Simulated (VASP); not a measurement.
# CsSe4Cl (F-43m) in VASP: a series of runs, part 2 of 2

VASP 6.6.1.

### Step 3. Relaxation of cell and atoms, LDA

This run uses another cell than the first one, of 39.60 Å³/atom.

INCAR reads:

```
SYSTEM = CsSe4Cl
PREC     = Accurate       ! precision mode
ENCUT    = 600            ! plane-wave cutoff, eV
EDIFF    = 1E-6           ! SCF threshold, eV
ISMEAR   = 1              ! smearing method
SIGMA    = 0.2            ! smearing width, eV
LREAL    = .FALSE.        ! projectors in reciprocal space
LASPH    = .TRUE.         ! aspherical terms in the spheres
NELM     = 100            ! most SCF steps
ALGO     = Normal         ! electronic algorithm
ISIF     = 3              ! what is computed and relaxed
LWAVE    = .FALSE.        ! write WAVECAR
LCHARG   = .FALSE.        ! write CHGCAR
IBRION   = 2              ! ionic algorithm
NSW      = 80             ! ionic steps
EDIFFG   = -0.001         ! ionic threshold
```

KPOINTS reads:

```
regular mesh
0
G
  6 6 6
  0 0 0
```

POSCAR reads:

```
CsSe4Cl
1.0
    0.0000000000      4.9159953099      4.9159953099
    4.9159953099      0.0000000000      4.9159953099
    4.9159953099      4.9159953099      0.0000000000
Cs Cl Se
1 1 4
Direct
    0.5000000000      0.5000000000      0.5000000000
    0.0000000000      0.0000000000      0.0000000000
    0.1512066273      0.1512066273      0.1512066273
    0.5463801182      0.1512066273      0.1512066273
    0.1512066273      0.1512066273      0.5463801182
    0.1512066273      0.5463801182      0.1512066273
```

Potentials or basis: VASP PAW LDA potentials, release 64 (Cs_sv, Cl, Se).

The run is started by

```console
cat potpaw_LDA.64/Cs_sv/POTCAR potpaw_LDA.64/Cl/POTCAR potpaw_LDA.64/Se/POTCAR > POTCAR
mpirun -np 1 vasp_std > vasp.out
```

OUTCAR:

```text
SYSTEM = CsSe4Cl
   PREC = Accurate
   ENCUT = 600
   EDIFF = 1E-6
   ISMEAR = 1
   LREAL = .FALSE.
   LASPH = .TRUE.
   NELM = 100
   ISIF = 3
   IBRION = 2
   NSW = 80
   EDIFFG = -0.001

 ion  position               nearest neighbor table
   1  0.500  0.500  0.500-
   2  0.000  0.000  0.000-   4 2.57   5 2.57   6 2.57   3 2.57
   3  0.151  0.151  0.151-   2 2.57   4 2.75   5 2.75   6 2.75
   4  0.546  0.151  0.151-   2 2.57   3 2.75   5 2.75   6 2.75
   5  0.151  0.151  0.546-   2 2.57   3 2.75   4 2.75   6 2.75
   6  0.151  0.546  0.151-   2 2.57   3 2.75   4 2.75   5 2.75

  LATTYP: Found a face centered cubic cell.
 ALAT       =     9.8319906198

  Lattice vectors:

 A1 = (   0.0000000000,   4.9159953099,   4.9159953099)
 A2 = (   4.9159953099,   0.0000000000,   4.9159953099)
 A3 = (   4.9159953099,   4.9159953099,   0.0000000000)

[... 288 lines left out ...]
  free  energy   TOTEN  =       -19.2804657774 eV

  energy  without entropy=      -19.2686212666  energy(sigma->0) =      -19.27651761

[... ionic steps 4 to 28 ...]

--------------------------------------- Ionic step       29  -------------------------------------------

 number of electron      40.0000001 magnetization

------------------------ aborting loop because EDIFF is reached ----------------------------------------
[... 75 lines left out ...]
--------------------------------------- Ionic step       31  -------------------------------------------

 number of electron      40.0000001 magnetization

 Free energy of the ion-electron system (eV)
  ---------------------------------------------------
  ext. energy  EPLUGINS =         0.00000000
  ---------------------------------------------------
  free energy    TOTEN  =       -19.28622273 eV

  energy without entropy =      -19.27534263  energy(sigma->0) =      -19.28259603

 E-fermi :   1.2937     XC(G=0):  -7.6310

 val. band max:        1.2922627663   @ k =   0.5000   0.3333   0.0000
 cond. band min:       1.3060499261   @ k =   0.3333   0.3333   0.0000
 fundamental gap:      0.0137871598
 Fermi energy:         1.2936500248

 k-point     1 :       0.0000    0.0000    0.0000
  band No.  band energies     occupation
      1     -20.4817      2.00000
      2     -15.9206      2.00000
      3     -13.3285      2.00000
      4     -11.2476      2.00000
      5     -11.2476      2.00000
      6     -11.2476      2.00000
[... 454 lines left out ...]
  FREE ENERGIE OF THE ION-ELECTRON SYSTEM (eV)
  ---------------------------------------------------
  free  energy   TOTEN  =       -19.2862227298 eV

  energy  without entropy=      -19.2753426315  energy(sigma->0) =      -19.28259603

 reached required accuracy - stopping structural energy minimisation
```

CONTCAR:

```text
CsSe4Cl
   1.00000000000000
     0.0000000000000000    4.8467360440768417    4.8467360440768417
     4.8467360440768417   -0.0000000000000000    4.8467360440768417
     4.8467360440768417    4.8467360440768417    0.0000000000000000
  Cs              Cl              Se
     1     1     4
Direct
     0.5000000000000000    0.5000000000000000    0.5000000000000000
     0.0000000000000000    0.0000000000000000    0.0000000000000000
     0.1502821465984220    0.1502821465984220    0.1502821465984220
     0.5491535603047284    0.1502821465984220    0.1502821465984220
     0.1502821465984220    0.1502821465984220    0.5491535603047284
     0.1502821465984220    0.5491535603047284    0.1502821465984220

  0.00000000E+00  0.00000000E+00  0.00000000E+00
  0.00000000E+00  0.00000000E+00  0.00000000E+00
  0.00000000E+00  0.00000000E+00  0.00000000E+00
  0.00000000E+00  0.00000000E+00  0.00000000E+00
  0.00000000E+00  0.00000000E+00  0.00000000E+00
  0.00000000E+00  0.00000000E+00  0.00000000E+00
```

Run time: 15 min. Hardware: 1 thread of Intel Xeon Platinum 8488C (Sapphire Rapids), shared host; peak memory 0.42 GiB.

What came out:

| Item | Value |
| --- | --- |
| Free energy | -19.2862 eV |
| Relaxed volume | 37.95 Å³/atom |
| Relaxed cell | a = 6.854 Å, b = 6.854 Å, c = 6.854 Å, α = 60.00°, β = 60.00°, γ = 60.00° |
| Space group after relaxing (to 0.1 Å) | F-43m (No. 216) |
| Energy gained by relaxing | 4.8 meV/atom |
| Ionic steps | 31 |
| Pressure after relaxing | 0.0 GPa |
| Band gap on the k mesh | zero (bands 20 and 21 overlap by 0.30 eV) |

Step by step:
| step | energy change (eV) | largest force (eV/Å) | pressure (GPa) | volume (Å³) |
| --- | --- | --- | --- | --- |
| 1 | 0.0000 | 0.0189 | -0.87 | 237.61 |
| 2 | -0.0229 | 0.1812 | -0.08 | 230.26 |
| 3 | -0.0231 | 0.2011 | 0.01 | 229.41 |
| 4 | -0.0283 | 0.0627 | 0.01 | 228.13 |
| 5 | -0.0289 | 0.0029 | 0.02 | 227.57 |
| 6 | -0.0289 | 0.0067 | 0.03 | 227.61 |
| 7 | -0.0289 | 0.0010 | -0.02 | 227.87 |
| 8 | -0.0289 | 0.0042 | 0.00 | 227.72 |
| 9 | -0.0289 | 0.0042 | 0.01 | 227.73 |
| 10 | -0.0289 | 0.0024 | -0.01 | 227.80 |
| 11 | -0.0289 | 0.0034 | -0.01 | 227.76 |
| 12 | -0.0289 | 0.0039 | 0.00 | 227.74 |
| 13 | -0.0289 | 0.0040 | 0.00 | 227.74 |
| 14 | -0.0289 | 0.0041 | 0.00 | 227.73 |
| 15 | -0.0289 | 0.0013 | -0.01 | 227.72 |
| 16 | -0.0289 | 0.0016 | -0.01 | 227.71 |
| 17 | -0.0289 | 0.0024 | 0.00 | 227.69 |
| 18 | -0.0289 | 0.0023 | 0.00 | 227.69 |
| 19 | -0.0289 | 0.0021 | 0.00 | 227.69 |
| 20 | -0.0289 | 0.0021 | 0.00 | 227.70 |
| 21 | -0.0289 | 0.0018 | 0.00 | 227.71 |
| 22 | -0.0289 | 0.0018 | 0.00 | 227.71 |
| 23 | -0.0289 | 0.0018 | 0.00 | 227.71 |
| 24 | -0.0289 | 0.0018 | 0.00 | 227.71 |
| 25 | -0.0289 | 0.0018 | 0.00 | 227.71 |
| 26 | -0.0289 | 0.0018 | 0.00 | 227.71 |
| 27 | -0.0289 | 0.0018 | 0.00 | 227.71 |
| 28 | -0.0289 | 0.0018 | 0.00 | 227.71 |
| 29 | -0.0289 | 0.0018 | 0.00 | 227.71 |
| 30 | -0.0289 | 0.0013 | 0.00 | 227.71 |
| 31 | -0.0289 | 0.0004 | 0.00 | 227.71 |

Final structure:
```xyz
6
Lattice="0.0000 4.8467 4.8467 4.8467 0.0000 4.8467 4.8467 4.8467 0.0000" Properties=species:S:1:pos:R:3 pbc="T T T"
Cs    4.8467    4.8467    4.8467
Cl    0.0000    0.0000    0.0000
Se    1.4568    1.4568    1.4568
Se    1.4568    3.3900    3.3900
Se    3.3900    3.3900    1.4568
Se    3.3900    1.4568    3.3900
```

Caveat: spin-orbit coupling is left out, which moves the levels of the heavy elements.
